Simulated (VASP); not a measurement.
Output of a VASP run:

### OSZICAR
```
...
DAV:  16    -0.283036066712E+02   -0.72438E-04   -0.65292E-06  1529   0.153E-02    0.218E-03
DAV:  17    -0.283036673742E+02   -0.60703E-04   -0.10458E-05  1526   0.131E-02    0.113E-03
DAV:  18    -0.283036752960E+02   -0.79218E-05   -0.12715E-06  1482   0.927E-03
   1 F= -.28303675E+02 E0= -.28303036E+02  d E =-.283037E+02
       N       E                     dE             d eps       ncg     rms          rms(c)
DAV:   1    -0.283039797321E+02   -0.31236E-03   -0.77758E-01  2372   0.304E+00    0.178E-01
DAV:   2    -0.283063805847E+02   -0.24009E-02   -0.24542E-02  3077   0.781E-01    0.503E-02
DAV:   3    -0.283064455592E+02   -0.64975E-04   -0.72009E-04  2407   0.243E-01    0.413E-02
DAV:   4    -0.283064516840E+02   -0.61248E-05   -0.60694E-05  2154   0.114E-01
   2 F= -.28306452E+02 E0= -.28305891E+02  d E =-.277639E-02
       N       E                     dE             d eps       ncg     rms          rms(c)
DAV:   1    -0.283067631609E+02   -0.31760E-03   -0.24106E-01  2379   0.169E+00    0.902E-02
DAV:   2    -0.283075127117E+02   -0.74955E-03   -0.76767E-03  3053   0.428E-01    0.352E-02
DAV:   3    -0.283075300098E+02   -0.17298E-04   -0.20007E-04  2433   0.123E-01    0.289E-02
DAV:   4    -0.283075319955E+02   -0.19857E-05   -0.13174E-05  1274   0.608E-02
   3 F= -.28307532E+02 E0= -.28307021E+02  d E =-.385670E-02
       N       E                     dE             d eps       ncg     rms          rms(c)
DAV:   1    -0.283056621205E+02    0.18679E-02   -0.95926E-01  2368   0.337E+00    0.193E-01
DAV:   2    -0.283086229945E+02   -0.29609E-02   -0.30344E-02  3074   0.867E-01    0.596E-02
DAV:   3    -0.283087032209E+02   -0.80226E-04   -0.90295E-04  2411   0.270E-01    0.488E-02
DAV:   4    -0.283087109917E+02   -0.77707E-05   -0.76010E-05  2231   0.123E-01
   4 F= -.28308711E+02 E0= -.28308308E+02  d E =-.503570E-02
       N       E                     dE             d eps       ncg     rms          rms(c)
DAV:   1    -0.283087303528E+02   -0.27132E-04   -0.24343E-03  2409   0.172E-01    0.690E-03
DAV:   2    -0.283087399464E+02   -0.95937E-05   -0.99716E-05  2664   0.477E-02    0.109E-02
DAV:   3    -0.283087400625E+02   -0.11606E-06   -0.25658E-06  1120   0.108E-02    0.106E-02
DAV:   4    -0.283087403252E+02   -0.26271E-06   -0.66421E-07  1117   0.113E-02
   5 F= -.28308740E+02 E0= -.28308344E+02  d E =-.506503E-02
       N       E                     dE             d eps       ncg     rms          rms(c)
DAV:   1    -0.283087528256E+02   -0.12763E-04   -0.89078E-03  2393   0.324E-01    0.212E-02
DAV:   2    -0.283087802421E+02   -0.27416E-04   -0.28793E-04  3022   0.807E-02    0.581E-03
DAV:   3    -0.283087804352E+02   -0.19312E-06   -0.55934E-06  1134   0.213E-02    0.394E-03
DAV:   4    -0.283087804831E+02   -0.47892E-07   -0.10811E-06  1108   0.164E-02
   6 F= -.28308780E+02 E0= -.28308396E+02  d E =-.510519E-02
       N       E                     dE             d eps       ncg     rms          rms(c)
DAV:   1    -0.283086771686E+02    0.10327E-03   -0.15908E-01  2434   0.150E+00    0.776E-02
DAV:   2    -0.283091720498E+02   -0.49488E-03   -0.50038E-03  2941   0.371E-01    0.225E-02
DAV:   3    -0.283091792340E+02   -0.71842E-05   -0.75617E-05  2189   0.690E-02    0.196E-02
DAV:   4    -0.283091799156E+02   -0.68151E-06   -0.73633E-06  1117   0.283E-02
   7 F= -.28309180E+02 E0= -.28308812E+02  d E =-.399432E-03
```

**OUTCAR**
```
------------------------ aborting loop because EDIFF is reached ----------------------------------------
  FORCE on cell =-STRESS in cart. coord.  units (eV):
  Direction    XX          YY          ZZ          XY          YZ          ZX
  --------------------------------------------------------------------------------------
  Total       -1.3412758     -0.8688222      0.3411705      0.0000000      0.0000000     -0.0000000
  in kB       -3.3812948     -2.1902610      0.8600753      0.0000000      0.0000000     -0.0000000
  external PRESSURE =      -1.5704935 kB  Pullay stress =       0.0000000 kB
  volume of cell :      635.54
      direct lattice vectors                 reciprocal lattice vectors
     4.706129982  0.000000000  0.000000000     0.212488819  0.000000000  0.000000000
     0.000000000  4.706129982  0.000000000     0.000000000  0.212488819  0.000000000
     0.000000000  0.000000000 28.695764428     0.000000000  0.000000000  0.034848349
 POSITION                                       TOTAL-FORCE (eV/Angst)
 -----------------------------------------------------------------------------------
      1.17653      2.35306      8.50146         0.000000      0.000000     -0.025577
      1.17653      0.00000     10.19904         0.000000     -0.000000     -0.014878
      3.52960      0.00000     11.86014         0.000000      0.000000      0.004880
      3.52960      2.35306     13.51934         0.000000      0.000000      0.008792
      1.17653      2.35306     15.17643        -0.000000      0.000000     -0.008792
      1.17653      0.00000     16.83562        -0.000000      0.000000     -0.004880
      3.52960      0.00000     18.49672         0.000000      0.000000      0.014878
      3.52960      2.35306     20.19430         0.000000      0.000000      0.025577
 -----------------------------------------------------------------------------------
    total drift:                                0.000000      0.000000      0.000000
  FREE ENERGIE OF THE ION-ELECTRON SYSTEM (eV)
  ---------------------------------------------------
  free  energy   TOTEN  =       -28.3091799156 eV

  energy  without entropy=      -28.3080775526  energy(sigma->0) =      -28.30881246

 reached required accuracy - stopping structural energy minimisation
```
(Selected blocks of OUTCAR.)

File POSCAR:
```
Sn(100) slab
1
    4.7061299819     0.0000000000     0.0000000000
    0.0000000000     4.7061299819    -0.0000000000
   -0.0000000000    -0.0000000000    28.6957644281
Sn
8
Direct
  0.2500000000   0.5000000000   0.2970590000
  0.2500000000   0.0000000000   0.3550420000
  0.7500000000   0.0000000000   0.4130250000
  0.7500000000   0.5000000000   0.4710080000
  0.2500000000   0.5000000000   0.5289920000
  0.2500000000   0.0000000000   0.5869750000
  0.7500000000   0.0000000000   0.6449580000
  0.7500000000   0.5000000000   0.7029410000
```

Task: Reconstruct the remaining input files.

Result: One answer among several that fit: the input of the run itself, PBE GGA, plane waves, VASP's PBE PAW potentials (set 64).

File KPOINTS:
```
Automatic mesh
0
Gamma
6 6 1
0 0 0
```

**INCAR**
```
SIGMA = 0.1   # width (eV)
ALGO = Normal
LCHARG = .False.
LDIPOL = .True.
NELM = 100   # most electronic steps
ISIF = 2
LREAL = .False.   # projection in real space or not
LASPH = .True.   # aspherical one-centre terms
LMAXMIX = 4   # l cut-off of mixed one-centre charges
IDIPOL = 3
LWAVE = .True.
ISMEAR = 1
NSW = 50
IBRION = 2   # conjugate gradients
NELMIN = 4
ENCUT = 400   # plane-wave cut-off (eV)
EDIFFG = -0.03   # ionic stop
SYSTEM = Sn(100) slab
EDIFF = 1E-5   # SCF stop (eV)
DIPOL = 0.5 0.5 0.5
GGA = PE
PREC = Normal
```

POTCAR, in this order: Sn_d (PBE.64 set). Program: vasp_std.

The cell is a thin slab with vacuum, built from Sn (diamond, grey tin, stable below 13 °C): (100) face.
